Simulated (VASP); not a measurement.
Method: PBEsol GGA, VASP's PBE PAW potentials (set 64) (plane waves; VASP).

The input files of a VASP run:

KPOINTS:
```
Regular mesh
0
gamma
  10 10 10
0 0 0
```

INCAR:
```
# general
SYSTEM  = EuS
PREC    = Accurate
ENCUT   = 400   # plane-wave cut-off (eV)
LREAL   = .False.
LASPH   = .True.
NBANDS  = 33

# electronic loop
EDIFF   = 1E-7   # SCF stop (eV)
NELM    = 100   # most electronic steps
ALGO    = Normal   # blocked Davidson
LMAXMIX = 6

# smearing
ISMEAR  = 0
SIGMA   = 0.01

# functional
GGA     = PS   # PBEsol

# output
LWAVE   = .False.
LCHARG  = .False.
NEDOS   = 1001

# other
LOPTICS = .True.
CSHIFT  = 0.1
```

**POSCAR**
```
EuS
1
    0.0000000000     2.8885940518     2.8885940518
    2.8885940518     0.0000000000     2.8885940518
    2.8885940518     2.8885940518     0.0000000000
Eu S
1 1
Direct
  0.0000000000   0.0000000000   0.0000000000
  0.5000000000   0.5000000000   0.5000000000
```

POTCAR, in this order: Eu_2 S (PBE.64 set). Program: vasp_std.

Output

**OUTCAR**
```
 ion  position               nearest neighbor table
   1  0.000  0.000  0.000-   2 2.89   2 2.89   2 2.89   2 2.89   2 2.89   2 2.89
   2  0.500  0.500  0.500-   1 2.89   1 2.89   1 2.89   1 2.89   1 2.89   1 2.89
  LATTYP: Found a face centered cubic cell.
 ALAT       =     5.7771881036
 Subroutine PRICEL returns:
 Original cell was already a primitive cell.
 Subroutine GETGRP returns: Found 48 space group operations
The static configuration has the point symmetry O_h .
The dynamic configuration has the point symmetry O_h .
 Subroutine INISYM returns: Found 48 space group operations
 Subroutine IBZKPT returns following result:
 Found     47 irreducible k-points:

 Following reciprocal coordinates:
            Coordinates               Weight
  0.000000  0.000000  0.000000      1.000000
  0.100000  0.000000  0.000000      8.000000
  0.200000  0.000000  0.000000      8.000000
  0.300000  0.000000  0.000000      8.000000
  0.400000  0.000000  0.000000      8.000000
  0.500000  0.000000  0.000000      4.000000
  0.100000  0.100000  0.000000      6.000000
  0.200000  0.100000  0.000000     24.000000
  0.300000  0.100000  0.000000     24.000000
  0.400000  0.100000  0.000000     24.000000
  0.500000  0.100000  0.000000     24.000000
 -0.400000  0.100000  0.000000     24.000000
 -0.300000  0.100000  0.000000     24.000000
 -0.200000  0.100000  0.000000     24.000000
 -0.100000  0.100000  0.000000     12.000000
  0.200000  0.200000  0.000000      6.000000
  0.300000  0.200000  0.000000     24.000000
  0.400000  0.200000  0.000000     24.000000
  0.500000  0.200000  0.000000     24.000000
 -0.400000  0.200000  0.000000     24.000000
 -0.300000  0.200000  0.000000     24.000000
 -0.200000  0.200000  0.000000     12.000000
  0.300000  0.300000  0.000000      6.000000
  0.400000  0.300000  0.000000     24.000000
...
```

### OSZICAR
```
       N       E                     dE             d eps       ncg     rms          rms(c)
DAV:   1     0.637627364400E+02    0.63763E+02   -0.36292E+03  3382   0.308E+02
DAV:   2    -0.734147492298E+01   -0.71104E+02   -0.64487E+02  3343   0.118E+02
DAV:   3    -0.114999632825E+02   -0.41585E+01   -0.40851E+01  4391   0.261E+01
DAV:   4    -0.115537345070E+02   -0.53771E-01   -0.53694E-01  4778   0.279E+00
DAV:   5    -0.115540450120E+02   -0.31051E-03   -0.31047E-03  4098   0.175E-01    0.156E+01
DAV:   6    -0.113227194029E+02    0.23133E+00   -0.15982E-01  5011   0.169E+00    0.106E+01
DAV:   7    -0.113333013247E+02   -0.10582E-01   -0.62992E-02  5004   0.911E-01    0.247E+00
DAV:   8    -0.113306854260E+02    0.26159E-02   -0.69789E-03  4938   0.359E-01    0.175E-01
DAV:   9    -0.113309066279E+02   -0.22120E-03   -0.79245E-04  3776   0.993E-02    0.144E-01
DAV:  10    -0.113309595719E+02   -0.52944E-04   -0.35357E-05  4282   0.239E-02    0.453E-02
DAV:  11    -0.113309609353E+02   -0.13634E-05   -0.83599E-06  4820   0.125E-02    0.235E-02
DAV:  12    -0.113309607462E+02    0.18912E-06   -0.99609E-07  4835   0.435E-03    0.364E-03
DAV:  13    -0.113309607660E+02   -0.19832E-07   -0.84638E-08  3193   0.959E-04
   1 F= -.11330961E+02 E0= -.11330961E+02  d E =-.549287E-15
 imaginary and real dielectric function
```

OUTCAR:
```
------------------------ aborting loop because EDIFF is reached ----------------------------------------
  FORCE on cell =-STRESS in cart. coord.  units (eV):
  Direction    XX          YY          ZZ          XY          YZ          ZX
  --------------------------------------------------------------------------------------
  Total        0.0051635      0.0051635      0.0051635     -0.0000000     -0.0000000      0.0000000
  in kB        0.1716182      0.1716182      0.1716182     -0.0000000     -0.0000000      0.0000000
  external PRESSURE =       0.1716182 kB  Pullay stress =       0.0000000 kB
  volume of cell :       48.20
      direct lattice vectors                 reciprocal lattice vectors
     0.000000000  2.888594052  2.888594052    -0.173094589  0.173094589  0.173094589
     2.888594052  0.000000000  2.888594052     0.173094589 -0.173094589  0.173094589
     2.888594052  2.888594052  0.000000000     0.173094589  0.173094589 -0.173094589
  FREE ENERGIE OF THE ION-ELECTRON SYSTEM (eV)
  ---------------------------------------------------
  free  energy   TOTEN  =       -11.3309607660 eV

  energy  without entropy=      -11.3309607660  energy(sigma->0) =      -11.33096077

 plasma frequency squared (from intraband transitions) (eV^2)
  --------------------------------------------------------------------------------------
       0.000       0.000       0.000
       0.000       0.000       0.000
      -0.000      -0.000       0.000

 plasma frequency squared (from interband transitions, int dw w eps(2)(w)) (eV^2)
  --------------------------------------------------------------------------------------
     454.200       0.000      -0.000       0.000       0.000       0.000
      -0.000      -0.000     454.200       0.000       0.000       0.000
       0.000      -0.000       0.000      -0.000     454.200       0.000
```
(Selected blocks of OUTCAR.)

### OUTCAR
```
 val. band max:        2.1580060398   @ k =   0.0000   0.0000   0.0000

 cond. band min:       3.8859463870   @ k =   0.5000   0.5000   0.0000


 Fermi energy:         2.2071497497

 k-point     1 :       0.0000    0.0000    0.0000
  band No.  band energies     occupation
      1     -13.6836      2.00000
      2     -13.6836      2.00000
      3     -13.6836      2.00000
      4      -9.0595      2.00000
      5       2.1580      2.00000
      6       2.1580      2.00000
      7       2.1580      2.00000
      8       6.0910      0.00000
      9       6.0910      0.00000
     10       6.0910      0.00000
     11       6.2181      0.00000
     12       7.1340      0.00000
     13       7.1340      0.00000
     14      11.9333      0.00000
     15      18.7182      0.00000
     16      18.7182      0.00000
     17      18.7182      0.00000
     18      21.5321      0.00000
     19      21.5321      0.00000
     20      21.5321      0.00000
     21      23.1225      0.00000
     22      23.1225      0.00000
     23      27.1396      0.00000
     24      27.1396      0.00000
     25      27.1396      0.00000
     26      27.2659      0.00000
     27      28.4552      0.00000
     28      28.4552      0.00000
     29      29.1883      0.00000
     30      29.1883      0.00000
     31      29.1883      0.00000
     32      30.2270      0.00000
     33      31.7012      0.00000

 k-point     2 :       0.1000    0.0000    0.0000
  band No.  band energies     occupation
      1     -13.7587      2.00000
      2     -13.6874      2.00000
      3     -13.6874      2.00000
      4      -8.9342      2.00000
      5       1.7000      2.00000
      6       1.9487      2.00000
      7       1.9487      2.00000
      8       6.1029      0.00000
      9       6.2860      0.00000
     10       6.2860      0.00000
     11       6.7595      0.00000
     12       7.5271      0.00000
     13       7.5271      0.00000
     14      12.4401      0.00000
     15      17.6344      0.00000
...
```

The 4f electrons are frozen in the core of the lanthanide potential, so 4f levels, which can set the real gap, and their magnetism are missing. The dielectric response may not be converged in the k-mesh; for small gaps it tends to come out too large.

The compound is EuS in the rock salt structure. It was relaxed first, which changed the volume by -9 %.
